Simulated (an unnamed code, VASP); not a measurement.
# TiS2 (1T-TiS2 bilayer, AB) in two plane-wave programs, part 2 of 2

One calculation is typed for both programs; each brings its own data sets. How far apart do they land? Of the first pair: The structure shown is the start of the unnamed-code relaxation below; VASP solves that cell, so the two are compared at the walk's first step.

VASP 6.6.1 and the unnamed code.

So far: Set-up; the unnamed code: relaxation, PBE with D4; VASP: single point, PBE with D4, start cell, pair 1.

## (3) VASP: single point, PBE with D4, start cell, pair 1 (continued)

Level of this step: PBE with D4, no spin polarisation; plane waves and PAW (S, Ti_sv) (VASP).

Numbers of over 12 decimals in the logs are rounded to 6 here.

From OUTCAR (step 3):

```text
ion  position               nearest neighbor table
   1  0.667  0.333  0.407-   5 2.51   5 2.51   5 2.51
   2  0.333  0.667  0.470-   5 2.51   5 2.51   5 2.51
   3  0.000  0.000  0.530-   6 2.51   6 2.51   6 2.51
   4  0.667  0.333  0.593-   6 2.51   6 2.51   6 2.51
   5  0.000  0.000  0.438-   1 2.51   1 2.51   2 2.51   1 2.51   2 2.51   2 2.51
   6  0.333  0.667  0.562-   3 2.51   3 2.51   3 2.51   4 2.51   4 2.51   4 2.51

  LATTYP: Found a hexagonal cell.
 ALAT       =     3.4100000000
 C/A-ratio  =    14.4949460411

 Subroutine GETGRP returns: Found 12 space group operations
 (whereof  6 operations were pure point group operations)

The static configuration has the point symmetry C_3v.
 The point group associated with its full space group is D_3d.

 Found     19 irreducible k-points:

   k-points           NKPTS =     19   k-points in BZ     NKDIM =     19   number of bands    NBANDS=     30

   dimension x,y,z NGX =    24 NGY =   24 NGZ =  324
   dimension x,y,z NGXF=    48 NGYF=   48 NGZF=  648

   ENCUT  =  400.0 eV  29.40 Ry    5.42 a.u.   5.56  5.56 80.60*2*pi/ulx,y,z

   NELECT =      48.0000    total number of electrons

 k-points in reciprocal lattice and weights: Automatic mesh
   0.00000000  0.00000000  0.00000000       0.007
   0.08333333 -0.00000000  0.00000000       0.042
   0.16666667 -0.00000000  0.00000000       0.042
   0.25000000 -0.00000000  0.00000000       0.042
   0.33333333 -0.00000000  0.00000000       0.042
   0.41666667 -0.00000000  0.00000000       0.042
   0.50000000 -0.00000000  0.00000000       0.021
   0.08333333  0.08333333  0.00000000       0.042
   0.16666667  0.08333333  0.00000000       0.083
[...]
0.33333333  0.25000000  0.00000000       0.083
   0.33333333  0.33333333  0.00000000       0.014

 dipolmoment           0.000000      0.000000      0.000008 electrons x Angstroem

 average (electrostatic) potential at core
       1 -94.3217       2 -94.3532       3 -94.3532       4 -94.3216       5 -85.1593
       6 -85.1592

 E-fermi :  -3.3256

 k-point     1 :       0.0000    0.0000    0.0000
  band No.  band energies     occupation
    ...
     16      -5.3797      2.00000
     17      -5.3578      2.00000
     18      -5.3578      2.00000
     19      -5.2574      2.00000
     20      -4.2696      2.00000
     21      -3.0849      0.01612
     22      -3.0849      0.01612
     23      -3.0122      0.00379
     24      -3.0122      0.00379
     25      -2.6726      0.00000
    ...

 k-point     2 :       0.0833   -0.0000    0.0000
  band No.  band energies     occupation
    ...
     20      -4.1565      2.00000
     21      -3.7639      1.99969
     22      -3.6898      1.99863
     23      -3.4374      1.80720
     24      -3.3743      1.45198
     25      -2.6232      0.00000
     26      -2.5804      0.00000
     27      -2.3571      0.00000
     28      -2.3263      0.00000
     29      -2.2689      0.00000
    ...

 k-point     3 :       0.1667   -0.0000    0.0000
  band No.  band energies     occupation
    ...
     20      -4.8133      2.00000
     21      -4.5415      2.00000
     22      -4.0894      2.00000
     23      -3.8745      1.99997
     24      -3.8040      1.99986
     25      -2.7491      0.00002
     26      -2.6878      0.00001
     27      -2.0165      0.00000
     28      -1.9908      0.00000
     29      -1.9740      0.00000
    ...

  DFT-D4 for vdW energy calculation

  Edisp (eV):   -1.48393

  Total      -5.17305    -5.17305    -9.97486     0.00000     0.00000     0.00000
  in kB     -16.65125   -16.65126   -32.10755     0.00000     0.00000     0.00000
  external pressure =      -21.80 kB  Pullay stress =        0.00 kB

  energy-cutoff  :      400.00
  volume of cell :      497.75
      direct lattice vectors                 reciprocal lattice vectors
     3.410000000  0.000000000  0.000000000     0.293255132  0.169310908  0.000000000
    -1.705000000  2.953147000  0.000000000     0.000000000  0.338621816  0.000000000
     0.000000000  0.000000000 49.427766000     0.000000000  0.000000000  0.020231544

 POSITION                                       TOTAL-FORCE (eV/Angst)
 -----------------------------------------------------------------------------------
      1.70500      0.98438     20.10000        -0.000000      0.000000      1.562846
      0.00000      1.96876     23.21388        -0.000000      0.000000     -1.592066
      0.00000      0.00000     26.21388         0.000000      0.000000      1.592066
      1.70500      0.98438     29.32777         0.000000     -0.000000     -1.562846
      0.00000      0.00000     21.65694        -0.000000      0.000000      0.023565
      0.00000      1.96876     27.77082         0.000000      0.000000     -0.023565
 -----------------------------------------------------------------------------------
    total drift:                               -0.000000      0.001914      0.002773

  FREE ENERGIE OF THE ION-ELECTRON SYSTEM (eV)
  ---------------------------------------------------
  free  energy   TOTEN  =       -40.9526125938 eV

  energy  without entropy=      -40.9415096418  energy(sigma->0) =      -40.94706112

 vacuum level on the upper side and lower side of the slab         2.606         2.606

 total charge
# of ion       s       p       d       tot
------------------------------------------
    1        1.360   2.320   0.000   3.680
    2        1.362   2.319   0.000   3.681
    3        1.362   2.319   0.000   3.681
    4        1.360   2.320   0.000   3.680
    5        2.172   6.156   1.732  10.060
    6        2.172   6.156   1.732  10.060
--------------------------------------------------
tot          9.787  21.590   3.464  34.841

[... 3 further parts left out ...]
```

This run has no spin polarisation, so a moment on Ti, if there is one, isn't seen.

## (4) Comparison

Known differences besides the potentials themselves: the unnamed code cuts the interaction across the vacuum, VASP repeats the sheet with a dipole correction (LDIPOL); the cutoff is 420 eV in the unnamed code and 400 eV in VASP. Total energies have different zeros and are not compared.

Forces (eV/Å; atoms numbered as in POSCAR):

```csv
atom,"unnamed code x, y, z","VASP x, y, z"
S1,"0.000, 0.000, 1.573","0.000, 0.000, 1.563"
S2,"0.000, 0.000, -1.598","0.000, 0.000, -1.592"
S3,"0.000, 0.000, 1.598","0.000, 0.000, 1.592"
S4,"0.000, 0.000, -1.573","0.000, 0.000, -1.563"
Ti5,"0.000, 0.000, 0.024","0.000, 0.000, 0.024"
Ti6,"0.000, 0.000, -0.024","0.000, 0.000, -0.024"
```

The forces differ by 3.8 meV/Å r.m.s., which is 0.5 % of the r.m.s. force of 0.744 eV/Å (both taken over all components). Where the cell holds vacuum, a pressure given here is an average over it and none of the material.

## (5) the unnamed code: relaxation, PBE with D4

This run makes the geometry at which the two programs are then compared.

The structure compared here is the end of the unnamed-code relaxation.

This is the run of step 2 again, met here at its other cell.

## (6) VASP: single point, PBE with D4, relaxed cell, pair 2

The same cell, functional, mesh and smearing now go to VASP, with its own data sets.

Contents of INCAR:

```
SYSTEM = TiS2
PREC = Accurate
ENCUT = 400
EDIFF = 1E-06
NELM = 120
ISMEAR = -1
SIGMA = 0.05
LREAL = .FALSE.
ALGO = Normal
GGA = PE
IVDW = 13
NBANDS = 30
LASPH = .TRUE.
LORBIT = 11
LWAVE = .FALSE.
LCHARG = .FALSE.
ISIF = 2
LDIPOL = .TRUE.
IDIPOL = 3
DIPOL = 0.5 0.5 0.5
LVHAR = .TRUE.
GGA_COMPAT = .FALSE.
NELMDL = -8
KPAR = 2
```

Contents of POSCAR:

```
TiS2
1.0
    3.3788075311      0.0000000000      0.0000000000
   -1.6894037655      2.9261331564      0.0000000000
    0.0000000000      0.0000000000     49.4277657832
S Ti
4 2
Direct
    0.6666666667      0.3333333333      0.4114429956
    0.3333333333      0.6666666667      0.4691230328
    0.0000000000      0.0000000000      0.5308769672
    0.6666666667      0.3333333333      0.5885570044
    0.0000000000      0.0000000000      0.4403251605
    0.3333333333      0.6666666667      0.5596748395
```

Contents of KPOINTS:

```
Automatic mesh
0
Gamma
12 12 1
0 0 0
```

The projector-augmented-wave data sets are S and Ti_sv (PBE family, release 64).

Launch:

```
> mpirun -np 2 vasp_std
```

The program printed:

```text
[... set-up lines as in an earlier step ...]
 entering main loop
       N       E                     dE             d eps       ncg     rms          rms(c)
DAV:   1     0.415389398127E+03    0.41539E+03   -0.19055E+04  1452   0.104E+03
DAV:   2     0.190055758612E+02   -0.39638E+03   -0.38697E+03  1570   0.305E+02
DAV:   3    -0.410727276072E+02   -0.60078E+02   -0.59348E+02  1682   0.114E+02
DAV:   4    -0.469019438889E+02   -0.58292E+01   -0.58149E+01  1744   0.332E+01
[...]
DAV:  28    -0.398573883328E+02   -0.73891E-05   -0.26692E-07   700   0.164E-03    0.748E-04
DAV:  29    -0.398573894359E+02   -0.11031E-05   -0.97084E-08   570   0.211E-03    0.386E-04
DAV:  30    -0.398573901138E+02   -0.67791E-06   -0.44490E-08   570   0.933E-04
   1 F= -.41433888E+02 E0= -.41430652E+02  d E =-.647218E-02
```

From OUTCAR (step 6):

```text
  Edisp (eV):   -1.57650

  Total      -0.19018    -0.19018    -0.13862    -0.00000     0.00000     0.00000
  in kB      -0.62350    -0.62350    -0.45448    -0.00000     0.00000     0.00000
  external pressure =       -0.57 kB  Pullay stress =        0.00 kB

 POSITION                                       TOTAL-FORCE (eV/Angst)
 -----------------------------------------------------------------------------------
      1.68940      0.97538     20.33671        -0.000000     -0.000000     -0.010541
     -0.00000      1.95076     23.18770         0.000000     -0.000000      0.006016
      0.00000      0.00000     26.24006        -0.000000      0.000000     -0.006016
      1.68940      0.97538     29.09106         0.000000      0.000000      0.010541
      0.00000      0.00000     21.76429        -0.000000      0.000000      0.001237
     -0.00000      1.95076     27.66348        -0.000000      0.000000     -0.001237
 -----------------------------------------------------------------------------------
    total drift:                                0.000000     -0.000000      0.000000

  FREE ENERGIE OF THE ION-ELECTRON SYSTEM (eV)
  ---------------------------------------------------
  free  energy   TOTEN  =       -41.4338882071 eV

  energy  without entropy=      -41.4274160250  energy(sigma->0) =      -41.43065212

[... 1 part as in an earlier step ...]

[... 2 further parts left out ...]
[key lines of the parts left out:]
E-fermi :  -3.1757
```

## (7) Side by side

The largest component of a force difference here is 11 meV/Å. Where the cell holds vacuum, a pressure given here is an average over it and none of the material.

## (8) What came out

| Quantity | Value |
| --- | --- |
| r.m.s. force difference (single point, PBE with D4, start cell, pair 1) | 0.51 % of the r.m.s. force |
| r.m.s. force difference (single point, PBE with D4, relaxed cell, pair 2) | 4.2 meV/Å |

The r.m.s. force difference is 4.2 meV/Å (single point, PBE with D4, relaxed cell, pair 2), within the 12 meV/Å picked in this series as the mark of a large difference. How closely two codes agree says nothing of how well the functional describes the real material.

[Lines on the potential files, build, host, timing and source positions are cut from VASP's logs without a mark.]

[Logs are printed without paths, hosts, clocks, repeated set-up lines and the standing remarks that a program may print on its own settings, such as how far it seeks lower states.]

[Hosts, paths, dates, database ids (printed as entryN), source tags and the programs' standing remarks are cut or masked in the printed files.]

[VASP runs that did not converge can be left out without a line of their own.]
